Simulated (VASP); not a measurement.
OSZICAR of a VASP run on CdSe (zinc blende):

OSZICAR:
```
       N       E                     dE             d eps       ncg     rms          rms(c)
DAV:   1     0.108789615258E+03    0.10879E+03   -0.87269E+03   754   0.121E+03
DAV:   2    -0.217120734006E+01   -0.11096E+03   -0.10643E+03   839   0.292E+02
DAV:   3    -0.647237726100E+01   -0.43012E+01   -0.42918E+01   914   0.605E+01
DAV:   4    -0.649211135686E+01   -0.19734E-01   -0.19732E-01   824   0.405E+00
DAV:   5    -0.649222806668E+01   -0.11671E-03   -0.11671E-03   879   0.281E-01    0.743E+00
DAV:   6    -0.614102708305E+01    0.35120E+00   -0.69579E-01  1072   0.127E+01    0.568E+00
DAV:   7    -0.611616594335E+01    0.24861E-01   -0.16549E-01   799   0.331E+00    0.241E+00
DAV:   8    -0.611497297325E+01    0.11930E-02   -0.18291E-02   804   0.210E+00    0.243E-01
DAV:   9    -0.611478903414E+01    0.18394E-03   -0.22603E-03   874   0.785E-01    0.623E-02
DAV:  10    -0.611479690828E+01   -0.78741E-05   -0.21709E-04   799   0.233E-01    0.364E-02
DAV:  11    -0.611481635401E+01   -0.19446E-04   -0.40467E-05   759   0.579E-02    0.147E-02
DAV:  12    -0.611481584801E+01    0.50601E-06   -0.46806E-06   904   0.359E-02
   1 F= -.44834997E+01 E0= -.44834997E+01  d E =-.448350E+01
```

Problem. Which electronic solver shows in the log?

Solution. It is blocked Davidson (ALGO = Normal, or the opening steps of other solvers). The INCAR had ALGO = Normal.

Problem. Can the final energy be trusted as converged?

Solution. The calculation finished and met its thresholds. It stopped with EDIFF = 1E-6, NELM = 100, NSW = 40 and EDIFFG = -0.02 after 1 ionic step (PBEsol GGA, plane waves, VASP's PBE PAW potentials (set 64)).

The compound is CdSe in the zinc blende structure, whereas wurtzite is the usual form. This run itself is a relaxation under an external pressure of 5 GPa (PSTRESS = 50), so F in the last line is the enthalpy E + PV, which is why it differs from the energy in the last DAV line.
